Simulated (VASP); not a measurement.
Output of a VASP run:

**OUTCAR**
```
 ion  position               nearest neighbor table
   1  0.000  0.000  0.000-   2 2.46   2 2.46   2 2.46   2 2.46   2 2.46   2 2.46
   2  0.500  0.500  0.500-   1 2.46   1 2.46   1 2.46   1 2.46   1 2.46   1 2.46
  LATTYP: Found a face centered cubic cell.
 ALAT       =     4.9180207952
 Subroutine PRICEL returns:
 Original cell was already a primitive cell.
 Subroutine GETGRP returns: Found 48 space group operations
The static configuration has the point symmetry O_h .
The dynamic configuration has the point symmetry O_h .
 Subroutine INISYM returns: Found 48 space group operations
 Subroutine IBZKPT returns following result:
 Found     29 irreducible k-points:

 Following reciprocal coordinates:
            Coordinates               Weight
  0.000000  0.000000  0.000000      1.000000
  0.125000  0.000000  0.000000      8.000000
  0.250000  0.000000  0.000000      8.000000
  0.375000  0.000000  0.000000      8.000000
  0.500000  0.000000  0.000000      4.000000
  0.125000  0.125000  0.000000      6.000000
  0.250000  0.125000  0.000000     24.000000
  0.375000  0.125000  0.000000     24.000000
  0.500000  0.125000  0.000000     24.000000
 -0.375000  0.125000  0.000000     24.000000
 -0.250000  0.125000  0.000000     24.000000
 -0.125000  0.125000  0.000000     12.000000
  0.250000  0.250000  0.000000      6.000000
  0.375000  0.250000  0.000000     24.000000
  0.500000  0.250000  0.000000     24.000000
 -0.375000  0.250000  0.000000     24.000000
 -0.250000  0.250000  0.000000     12.000000
  0.375000  0.375000  0.000000      6.000000
  0.500000  0.375000  0.000000     24.000000
 -0.375000  0.375000  0.000000     12.000000
  0.500000  0.500000  0.000000      3.000000
  0.375000  0.250000  0.125000     24.000000
  0.500000  0.250000  0.125000     48.000000
 -0.375000  0.250000  0.125000     24.000000
  0.500000  0.375000  0.125000     24.000000
 -0.375000  0.375000  0.125000     48.000000
 -0.250000  0.375000  0.125000     24.000000
 -0.375000  0.500000  0.125000     12.000000
 -0.250000  0.500000  0.250000      6.000000
   k-points           NKPTS =     29   k-points in BZ     NKDIM =     29   number of bands    NBANDS=     11
   number of dos      NEDOS =    301   number of ions     NIONS =      2
   total plane-waves  NPLWV =  21952
   dimension x,y,z NGX =    28 NGY =   28 NGZ =   28
   dimension x,y,z NGXF=    56 NGYF=   56 NGZF=   56
   ions per type =               1   1
   PREC   = accura    normal or accurate (medium, high low for compatibility)
   ISTART =      0    job   : 0-new  1-cont  2-samecut
   ICHARG =      2    charge: 1-file 2-atom 10-const
   ISPIN  =      1    spin polarized calculation?
   LNONCOLLINEAR =      F non collinear calculations
   LSORBIT =      F    spin-orbit coupling
   INIWAV =      1    electr: 0-lowe 1-rand  2-diag
   ENCUT  =  520.0 eV  38.22 Ry    6.18 a.u.   6.47  6.47  6.47*2*pi/ulx,y,z
   NELM   =    100;   NELMIN=  2; NELMDL= -5     # of ELM steps
   EDIFF  = 0.1E-05   stopping-criterion for ELM
   LREAL  =      F    real-space projection
   NLSPLINE    = F    spline interpolate recip. space projectors
   LMAXMIX     =    6 max onsite mixed and CHGCAR
   VOSKOWN=      0    Vosko Wilk Nusair interpolation
   EDIFFG = -.1E-01   stopping-criterion for IOM
   NSW    =     60    number of steps for IOM
   NBLOCK =      1;   KBLOCK =     60    inner block; outer block
   IBRION =      2    ionic relax: 0-MD 1-quasi-New 2-CG
   NFREE  =      1    steps in history (QN), initial steepest desc. (CG)
   ISIF   =      3    stress and relaxation
   ISYM   =      2    0-nonsym 1-usesym 2-fastsym
   TEIN   =    0.0    initial temperature
   TEBEG  =    0.0;   TEEND  =   0.0 temperature during run
   SMASS  =  -3.00    Nose mass-parameter (am)
   PSTRESS=    0.0 pullay stress
   NELECT =      14.0000    total number of electrons
   EFERMI =   0.00;   METHOD = LEGACY
   ISMEAR =     0;   SIGMA  =   0.05  broadening in eV -4-tet -1-fermi 0-gaus
   IALGO  =     38    algorithm
...
```

OSZICAR:
```
       N       E                     dE             d eps       ncg     rms          rms(c)
DAV:   1     0.681526682780E+02    0.68153E+02   -0.63578E+03   662   0.125E+03
DAV:   2    -0.351420234257E+02   -0.10329E+03   -0.97083E+02   929   0.339E+02
DAV:   3    -0.441079703825E+02   -0.89659E+01   -0.85873E+01   999   0.100E+02
DAV:   4    -0.443186405077E+02   -0.21067E+00   -0.20991E+00   976   0.123E+01
DAV:   5    -0.443202161928E+02   -0.15757E-02   -0.15753E-02   952   0.107E+00    0.191E+01
DAV:   6    -0.397214161961E+02    0.45988E+01   -0.78047E+00   994   0.288E+01    0.162E+01
DAV:   7    -0.396611302703E+02    0.60286E-01   -0.37913E-01   822   0.756E+00    0.970E+00
DAV:   8    -0.406030115131E+02   -0.94188E+00   -0.57483E-01   879   0.101E+01    0.105E+00
DAV:   9    -0.398081071817E+02    0.79490E+00   -0.26892E-01   884   0.764E+00    0.457E-01
DAV:  10    -0.398922198606E+02   -0.84113E-01   -0.94333E-02   974   0.348E+00    0.699E-01
DAV:  11    -0.398533068927E+02    0.38913E-01   -0.46744E-02   945   0.250E+00    0.343E-01
DAV:  12    -0.398494662927E+02    0.38406E-02   -0.58099E-03   694   0.100E+00    0.620E-02
DAV:  13    -0.398500565956E+02   -0.59030E-03   -0.21047E-03   932   0.474E-01    0.118E-01
DAV:  14    -0.398503436330E+02   -0.28704E-03   -0.57147E-05   870   0.937E-02    0.102E-01
DAV:  15    -0.398506352896E+02   -0.29166E-03   -0.26143E-04   954   0.145E-01    0.269E-02
DAV:  16    -0.398507574095E+02   -0.12212E-03   -0.10158E-04   932   0.121E-01    0.394E-03
DAV:  17    -0.398507560979E+02    0.13116E-05   -0.93351E-07   531   0.126E-02    0.383E-03
DAV:  18    -0.398507569125E+02   -0.81461E-06   -0.25821E-07   379   0.980E-03
   1 F= -.39850757E+02 E0= -.39850757E+02  d E =-.398508E+02
```

File OUTCAR:
```
------------------------ aborting loop because EDIFF is reached ----------------------------------------
  FORCE on cell =-STRESS in cart. coord.  units (eV):
  Direction    XX          YY          ZZ          XY          YZ          ZX
  --------------------------------------------------------------------------------------
  Total       -0.0137090     -0.0137090     -0.0137090      0.0000000      0.0000000      0.0000000
  in kB       -0.7385916     -0.7385916     -0.7385916      0.0000000      0.0000000      0.0000000
  external PRESSURE =      -0.7385916 kB  Pullay stress =       0.0000000 kB
  volume of cell :       29.74
      direct lattice vectors                 reciprocal lattice vectors
     0.000000000  2.459010398  2.459010398    -0.203333829  0.203333829  0.203333829
     2.459010398  0.000000000  2.459010398     0.203333829 -0.203333829  0.203333829
     2.459010398  2.459010398  0.000000000     0.203333829  0.203333829 -0.203333829
 POSITION                                       TOTAL-FORCE (eV/Angst)
 -----------------------------------------------------------------------------------
      0.00000      0.00000      0.00000        -0.000000      0.000000      0.000000
      2.45901      2.45901      2.45901         0.000000     -0.000000     -0.000000
 -----------------------------------------------------------------------------------
    total drift:                                0.000000      0.000000      0.000000
  FREE ENERGIE OF THE ION-ELECTRON SYSTEM (eV)
  ---------------------------------------------------
  free  energy   TOTEN  =       -39.8507569125 eV

  energy  without entropy=      -39.8507569125  energy(sigma->0) =      -39.85075691

 reached required accuracy - stopping structural energy minimisation
```
(Selected blocks of OUTCAR.)

POSCAR:
```
EuO
1
   -0.0000000000     2.4590103976     2.4590103976
    2.4590103976    -0.0000000000     2.4590103976
    2.4590103976     2.4590103976    -0.0000000000
Eu O
1 1
Direct
  0.0000000000   0.0000000000   0.0000000000
  0.5000000000   0.5000000000   0.5000000000
```

Reconstruct the remaining input files.

Several could match; the one computed here: the input of the run itself, r2SCAN+rVV10, plane waves, VASP's PBE PAW potentials (set 64).

**INCAR**
```
! general
SYSTEM   = EuO
PREC     = Accurate
ENCUT    = 520
LREAL    = F
LASPH    = T

! electronic loop
EDIFF    = 1E-6
NELM     = 100
ALGO     = Normal
LMAXMIX  = 6
LMIXTAU  = T

! smearing
ISMEAR   = 0
SIGMA    = 0.05

! functional
METAGGA  = R2SCAN
LUSE_VDW = T
BPARAM   = 11.95
CPARAM   = 0.0093

! ions
IBRION   = 2
NSW      = 60
ISIF     = 3
EDIFFG   = -0.01

! output
LWAVE    = F
LCHARG   = F
```

### KPOINTS
```
Automatic mesh
0
G
 8 8 8
0 0 0
```

POTCAR, in this order: Eu_2 O (PBE.64 set). Program: vasp_std.

The 4f electrons are frozen in the core of the lanthanide potential, so 4f levels, which can set the real gap, and their magnetism are missing.

The structure comes from a measured EuO entry (Fm-3m) of the Crystallography Open Database, whose conditions weren't checked. It was relaxed first, which changed the volume by -13 %. The start is the result of an earlier pass.
